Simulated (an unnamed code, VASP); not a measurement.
# Al (ladder Al chain) in two plane-wave programs, part 2 of 2

Aim: how closely do two programs agree when they are given the same cell, functional and k mesh? The structure shown is the start of the unnamed-code relaxation below; VASP solves that cell, so the two are compared at the walk's first step.

VASP 6.6.1 and the unnamed code.

So far. Step 4 (Differences): The forces differ by 2.2 meV/Å r.m.s., which is 0.1 % of the r.m.s. force of 1.766 eV/Å (both taken over all components). Step 7 (Comparison): The forces differ by 2.1 meV/Å r.m.s., which is 0.1 % of the r.m.s. force of 1.766 eV/Å (both taken over all components). Moments aren't recorded for both runs of this pair, so they may hold unlike magnetic states.

**8. The unnamed code: relaxation, LDA**

Level of this step: the unnamed code beside VASP: Kohn-Sham DFT, plane waves, LDA (unnamed code).

The two programs are compared at the cell with which this relaxation starts, whose forces are those of its first step.

The structure compared here is the start of the unnamed-code relaxation; VASP solves that cell, so the two are compared at the walk's first step.

Contents of input.yaml:

```yaml
crystal:
  lattice:
    - [9.0, 0.0, 0.0]
    - [0.0, 7.5, 0.0]
    - [0.0, 0.0, 2.36797]
  atoms:
    - { symbol: Al, position: [0.387604444, 0.5, 0.0], spin: 0.5 }
    - { symbol: Al, position: [0.612395556, 0.5, 0.5], spin: 0.5 }
magnetization:
  spin_polarized: true
kpoints:
  mp_grid: { grid: [1, 1, 34] }
scf:
  occupations: { method: fermi_dirac, width: 0.05 }
hamiltonian:
  xc: lda
relax:
  cell: { fix: [a, b, alpha, beta, gamma] }
  max_steps: 60
```

The run is started by

```
> dft run input.yaml --threads 4 --pin off --max-ram 8192MiB --backend cpu --events-out ev --progress --plain --runs-dir out
```

Numbers of over 12 decimals in the logs are rounded to 6 here.

The log of the run:

```text
[...]
Crystal: 2 atoms, lattice volume = 159.838 Å³
Basis set: ecut = 420 eV, 3085 PW (Γ)
Bands: 8, of which v1, the nominal top of the filled ones, is band 3 counted from 1 (2 counted from 0)
Symmetry: 8 space group operations
[...]
k-points: 18 of 34
[...]
Starting moments: Σ|m| = 1 μB on 2 of 2 sites
[...]
0.000000       0.257886       0.000000
        0.000000       0.000000       0.007602
  P = ⅓ Tr σ = -0.0964 GPa (-0.964 kbar)
--- Relaxed structure (6 steps of the walk, 6 accepted, 1 SCFs on fresh bases) ---
[...]
cell:  # Å, volume = 163.8307 Å³
    - [9.0, 0.0, 0.0]
    - [0.0, 7.5, 0.0]
    - [0.0, 0.0, 2.427122]
  atoms:
    - { symbol: Al, position: [0.367858, 0.5, 0.0] }
    - { symbol: Al, position: [0.632142, 0.5, 0.5] }
[key lines of the parts left out:]
SCF converged after 6 iterations
Magnetization: 0.0000 μB (3.0000 up, 3.0000 down)
Free energy (F): -1023.251108 eV
Fermi energy:    -1.773908 eV
```

Wall time 11 s (4 threads of Arm Neoverse N1, shared host).

**9. VASP: single point, LDA, start cell**

The same cell, functional (in two slightly different forms), mesh and smearing now go to VASP, with its own data sets.

Contents of INCAR:

```
SYSTEM = Al
PREC = Accurate
ENCUT = 400
EDIFF = 1E-06
NELM = 200
ISMEAR = -1
SIGMA = 0.05
LREAL = .FALSE.
ALGO = Normal
GGA = PW92
NBANDS = 10
ISPIN = 2
MAGMOM = 0 0
LORBIT = 11
LWAVE = .FALSE.
LCHARG = .FALSE.
ISIF = 2
LASPH = .TRUE.
GGA_COMPAT = .FALSE.
KPAR = 2
```

Contents of POSCAR:

```
Al
1.0
    9.0000000000      0.0000000000      0.0000000000
    0.0000000000      7.5000000000      0.0000000000
    0.0000000000      0.0000000000      2.3679700000
Al
2
Direct
    0.3876044444      0.5000000000      0.0000000000
    0.6123955556      0.5000000000      0.5000000000
```

Contents of KPOINTS:

```
Automatic mesh
0
Gamma
1 1 34
0 0 0
```

PAW data sets: Al (LDA family, release 64).

The run is started by

```
> mpirun -np 2 vasp_std
```

The log of the run:

```text
[banner, memory and clock lines left out]
running    2 mpi-ranks, on    1 nodes
[...]
|                                                                             |
|               ----> ADVICE to this user running VASP <----                  |
|                                                                             |
|     You enforced a specific xc type in the INCAR file but a different       |
|     [... a line on the potential file left out ...]
|     I HOPE YOU KNOW WHAT YOU ARE DOING!                                     |
|                                                                             |

 LDA part: xc-table for (Slater(with rela. corr.)+PW92), standard interpolation
 POSCAR, INCAR and KPOINTS ok, starting setup
[...]
entering main loop
       N       E                     dE             d eps       ncg     rms          rms(c)
DAV:   1     0.101064697951E+02    0.10106E+02   -0.16966E+03   720   0.315E+02
DAV:   2    -0.594684212473E+01   -0.16053E+02   -0.15258E+02  1076   0.532E+01
DAV:   3    -0.647070567844E+01   -0.52386E+00   -0.52179E+00   896   0.102E+01
DAV:   4    -0.648274751837E+01   -0.12042E-01   -0.12041E-01  1014   0.196E+00
[...]
DAV:  15    -0.542338865541E+01   -0.25275E-04   -0.66666E-06   800   0.674E-03    0.209E-03
DAV:  16    -0.542339303926E+01   -0.43839E-05   -0.18768E-06   824   0.332E-03    0.889E-04
DAV:  17    -0.542339344998E+01   -0.41072E-06   -0.93054E-08   726   0.116E-03
   1 F= -.54233934E+01 E0= -.54213572E+01  d E =-.407252E-02  mag=    -0.0000
```

OUTCAR, selected parts (step 9):

```text
  Total        5.1658780      0.2107879      4.1198406      0.0000000      0.0000000      0.0000000
  in kB       51.7815157      2.1128868     41.2962889      0.0000000      0.0000000      0.0000000
  external PRESSURE =      31.7302305 kB  Pullay stress =       0.0000000 kB

 POSITION                                       TOTAL-FORCE (eV/Angst)
 -----------------------------------------------------------------------------------
      3.48844      3.75000      0.00000        -2.746129      0.000000      0.000000
      5.51156      3.75000      1.18399         2.746129      0.000000      0.000000
 -----------------------------------------------------------------------------------
    total drift:                               -0.000000     -0.000000      0.000000

  FREE ENERGIE OF THE ION-ELECTRON SYSTEM (eV)
  ---------------------------------------------------
  free  energy   TOTEN  =        -5.4233934500 eV

  energy  without entropy=       -5.4193209263  energy(sigma->0) =       -5.42135719

[... 3 parts as in an earlier step ...]

[... 1 further part left out ...]
[key lines of the parts left out:]
E-fermi :  -1.8475
```

**10. Comparison**

What differs besides the data sets and the points named for the pairs above, as far as they apply: VASP's log shows a relativistic correction to its local exchange, the unnamed code's none. Total energies have different zeros and are not compared.

Forces (eV/Å; atoms numbered as in POSCAR):

```
atom       unnamed x, y, z          VASP x, y, z
 Al1  -2.721, 0.000, 0.000  -2.746, 0.000, 0.000
 Al2   2.721, 0.000, 0.000   2.746, 0.000, 0.000
```

The forces differ by 15 meV/Å r.m.s., which is 0.9 % of the r.m.s. force of 1.585 eV/Å (both taken over all components). Moments aren't recorded for both runs of this pair, so they may hold unlike magnetic states.

**11. Outcome**

```
r.m.s. force difference (single point, PBE, start cell, pair 1) : 0.12 % of the r.m.s. force
r.m.s. force difference (single point, PBE, start cell, pair 2) : 0.12 % of the r.m.s. force
r.m.s. force difference (single point, LDA, start cell)         : 0.92 % of the r.m.s. force
```

The r.m.s. force difference is 0.92 % of the r.m.s. force (single point, LDA, start cell), within the 3 % picked in this series as the mark of a large difference. Pairs 1 and 2 hold one cell, so they aren't independent. 7 further pairs of this series are not shown here. How closely two codes agree says nothing of how well the functional describes the real material.

[Lines on the potential files, build, host, timing and source positions are cut from VASP's logs without a mark.]

[Logs are printed without paths, hosts, clocks, repeated set-up lines and the standing remarks that a program may print on its own settings, such as how far it seeks lower states.]

[Hosts, paths, dates, database ids (printed as entryN), source tags and the programs' standing remarks are cut or masked in the printed files.]

[VASP runs that did not converge can be left out without a line of their own.]
